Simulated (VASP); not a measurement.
Level of theory: r2SCAN meta-GGA, VASP's PBE PAW potentials (set 64) (plane waves; VASP).

A VASP calculation is set up with these files.

### POSCAR
```
ZrS2
1
    1.8452620298    -3.1960876116     0.0000000000
    1.8452620298     3.1960876116     0.0000000000
    0.0000000000     0.0000000000     6.0416152014
Zr S
1 2
Direct
  0.0000000000   0.0000000000   0.0000000000
  0.3450660951   0.6549339049   0.2378530909
  0.6666670000   0.3333330000   0.7621469091
```

KPOINTS:
```
Automatic mesh
0
Gamma
6 6 4
0 0 0
```

INCAR:
```
EDIFF=1E-7   # SCF stop (eV)
ALGO=Normal   # blocked Davidson
LREAL=F   # projection in real space or not
LASPH=T   # aspherical one-centre terms
NELM=100   # most electronic steps
LWAVE=F
SIGMA=0.05
ENCUT=480   # plane-wave cut-off (eV)
PREC=Accurate
LCHARG=F
ISMEAR=0
LMIXTAU=T
ISIF=2   # forces and stress, cell fixed
LMAXMIX=4   # l cut-off of mixed one-centre charges
SYSTEM=ZrS2
METAGGA=R2SCAN
```

POTCAR, in this order: Zr_sv S (PBE.64 set). Program: vasp_std.

Output

File OUTCAR:
```
 ion  position               nearest neighbor table
   1  0.000  0.000  0.000-   2 2.54   2 2.54   3 2.57   3 2.57   3 2.57   2 2.63
   2  0.345  0.655  0.238-   1 2.54   1 2.54   1 2.63
   3  0.667  0.333  0.762-   1 2.57   1 2.57   1 2.57
  LATTYP: Found a hexagonal cell.
 ALAT       =     3.6905240793
 C/A-ratio  =     1.6370615857
 Subroutine PRICEL returns:
 Original cell was already a primitive cell.
 Subroutine GETGRP returns: Found  2 space group operations
The static configuration has the point symmetry C_1h.
The dynamic configuration has the point symmetry C_1h.
 Subroutine INISYM returns: Found  2 space group operations
 Subroutine IBZKPT returns following result:
 Found     47 irreducible k-points:

 Following reciprocal coordinates:
            Coordinates               Weight
  0.000000  0.000000  0.000000      1.000000
  0.166667  0.000000  0.000000      4.000000
 -0.166667  0.166667  0.000000      2.000000
  0.333333  0.000000  0.000000      4.000000
 -0.333333  0.333333  0.000000      2.000000
  0.500000 -0.000000  0.000000      2.000000
  0.500000  0.500000  0.000000      1.000000
  0.166667  0.166667  0.000000      2.000000
 -0.166667  0.333333  0.000000      4.000000
  0.333333  0.166667  0.000000      4.000000
 -0.166667  0.500000  0.000000      4.000000
  0.500000  0.333333  0.000000      4.000000
  0.333333  0.333333  0.000000      2.000000
  0.000000  0.000000  0.250000      2.000000
  0.166667  0.000000  0.250000      4.000000
  0.000000  0.166667  0.250000      4.000000
 -0.166667  0.166667  0.250000      2.000000
  0.166667 -0.166667  0.250000      2.000000
  0.333333  0.000000  0.250000      4.000000
  0.000000  0.333333  0.250000      4.000000
 -0.333333  0.333333  0.250000      2.000000
  0.333333 -0.333333  0.250000      2.000000
  0.500000 -0.000000  0.250000      4.000000
  0.500000  0.500000  0.250000      2.000000
  0.166667  0.166667  0.250000      4.000000
 -0.166667  0.333333  0.250000      4.000000
  0.166667 -0.333333  0.250000      4.000000
  0.333333  0.166667  0.250000      4.000000
 -0.166667  0.500000  0.250000      4.000000
  0.500000  0.333333  0.250000      4.000000
 -0.333333 -0.166667  0.250000      4.000000
  0.166667  0.500000  0.250000      4.000000
  0.500000 -0.333333  0.250000      4.000000
  0.333333  0.333333  0.250000      4.000000
  0.000000  0.000000  0.500000      1.000000
  0.166667  0.000000  0.500000      4.000000
 -0.166667  0.166667  0.500000      2.000000
  0.333333  0.000000  0.500000      4.000000
 -0.333333  0.333333  0.500000      2.000000
  0.500000 -0.000000  0.500000      2.000000
   k-points           NKPTS =     47   k-points in BZ     NKDIM =     47   number of bands    NBANDS=     16
   number of dos      NEDOS =    301   number of ions     NIONS =      3
   total plane-waves  NPLWV =  37632
   dimension x,y,z NGX =    28 NGY =   28 NGZ =   48
   dimension x,y,z NGXF=    56 NGYF=   56 NGZF=   96
   ions per type =               1   2
   PREC   = accura    normal or accurate (medium, high low for compatibility)
   ISTART =      0    job   : 0-new  1-cont  2-samecut
   ICHARG =      2    charge: 1-file 2-atom 10-const
   ISPIN  =      1    spin polarized calculation?
   LNONCOLLINEAR =      F non collinear calculations
   LSORBIT =      F    spin-orbit coupling
   INIWAV =      1    electr: 0-lowe 1-rand  2-diag
   ENCUT  =  480.0 eV  35.28 Ry    5.94 a.u.   6.59  6.59 10.79*2*pi/ulx,y,z
   NELM   =    100;   NELMIN=  2; NELMDL= -5     # of ELM steps
   EDIFF  = 0.1E-06   stopping-criterion for ELM
   LREAL  =      F    real-space projection
...
```

### OSZICAR
```
       N       E                     dE             d eps       ncg     rms          rms(c)
DAV:   1     0.140677792204E+03    0.14068E+03   -0.11756E+04  1504   0.132E+03
DAV:   2    -0.437935801493E+02   -0.18447E+03   -0.18243E+03  1968   0.310E+02
DAV:   3    -0.541534080506E+02   -0.10360E+02   -0.10339E+02  2776   0.684E+01
DAV:   4    -0.543454338758E+02   -0.19203E+00   -0.19190E+00  1968   0.923E+00
DAV:   5    -0.543545001071E+02   -0.90662E-02   -0.90649E-02  2528   0.134E+00    0.181E+01
DAV:   6    -0.465684425720E+02    0.77861E+01   -0.96002E+00  2064   0.228E+01    0.887E+00
DAV:   7    -0.432047686899E+02    0.33637E+01   -0.20302E+00  1832   0.107E+01    0.285E+00
DAV:   8    -0.436242531464E+02   -0.41948E+00   -0.23101E+00  1968   0.102E+01    0.313E+00
DAV:   9    -0.444098111308E+02   -0.78556E+00   -0.20540E-01  1576   0.436E+00    0.158E+00
DAV:  10    -0.441321572988E+02    0.27765E+00   -0.53323E-01  1720   0.637E+00    0.641E-01
DAV:  11    -0.441366938159E+02   -0.45365E-02   -0.18139E-02  1920   0.123E+00    0.321E-01
DAV:  12    -0.441322639968E+02    0.44298E-02   -0.58987E-03  2016   0.548E-01    0.299E-01
DAV:  13    -0.441426140044E+02   -0.10350E-01   -0.98630E-03  1584   0.977E-01    0.106E-01
DAV:  14    -0.441436210388E+02   -0.10070E-02   -0.19215E-03  1712   0.492E-01    0.676E-02
DAV:  15    -0.441434420548E+02    0.17898E-03   -0.10086E-03  1720   0.362E-01    0.311E-02
DAV:  16    -0.441440210764E+02   -0.57902E-03   -0.63796E-04  1880   0.240E-01    0.347E-02
DAV:  17    -0.441440180459E+02    0.30305E-05   -0.60393E-05  1904   0.681E-02    0.109E-02
DAV:  18    -0.441440294806E+02   -0.11435E-04   -0.21087E-05  2024   0.336E-02    0.506E-03
DAV:  19    -0.441440348026E+02   -0.53221E-05   -0.25055E-06  1712   0.177E-02    0.328E-03
DAV:  20    -0.441440361307E+02   -0.13280E-05   -0.53781E-07  1872   0.776E-03    0.213E-03
DAV:  21    -0.441440362944E+02   -0.16367E-06   -0.41428E-08  1256   0.243E-03    0.183E-03
DAV:  22    -0.441440362058E+02    0.88579E-07   -0.25357E-08  1232   0.111E-03
   1 F= -.44144036E+02 E0= -.44144036E+02  d E =-.319796E-16
```

File OUTCAR:
```
------------------------ aborting loop because EDIFF is reached ----------------------------------------
  FORCE on cell =-STRESS in cart. coord.  units (eV):
  Direction    XX          YY          ZZ          XY          YZ          ZX
  --------------------------------------------------------------------------------------
  Total        0.2922489     -0.1847700      0.0901710      0.0000000      0.7470898      0.0000000
  in kB        6.5705793     -4.1541516      2.0272995      0.0000000     16.7966874      0.0000000
  external PRESSURE =       1.4812424 kB  Pullay stress =       0.0000000 kB
  volume of cell :       71.26
      direct lattice vectors                 reciprocal lattice vectors
     1.845262030 -3.196087612  0.000000000     0.270964227 -0.156441268  0.000000000
     1.845262030  3.196087612  0.000000000     0.270964227  0.156441268  0.000000000
     0.000000000  0.000000000  6.041615201     0.000000000  0.000000000  0.165518651
 POSITION                                       TOTAL-FORCE (eV/Angst)
 -----------------------------------------------------------------------------------
      0.00000      0.00000      0.00000         0.000000     -0.095833     -0.040414
      1.84526      0.99036      1.43702         0.000000      0.316048      0.027978
      1.84526     -1.06536      4.60460         0.000000     -0.220215      0.012435
 -----------------------------------------------------------------------------------
    total drift:                               -0.000000      0.000022     -0.000031
  FREE ENERGIE OF THE ION-ELECTRON SYSTEM (eV)
  ---------------------------------------------------
  free  energy   TOTEN  =       -44.1440362058 eV

  energy  without entropy=      -44.1440362058  energy(sigma->0) =      -44.14403621
```
(Selected blocks of OUTCAR.)

The compound is ZrS2 in the 1T layered structure. This cell was strained or had an atom moved on purpose.
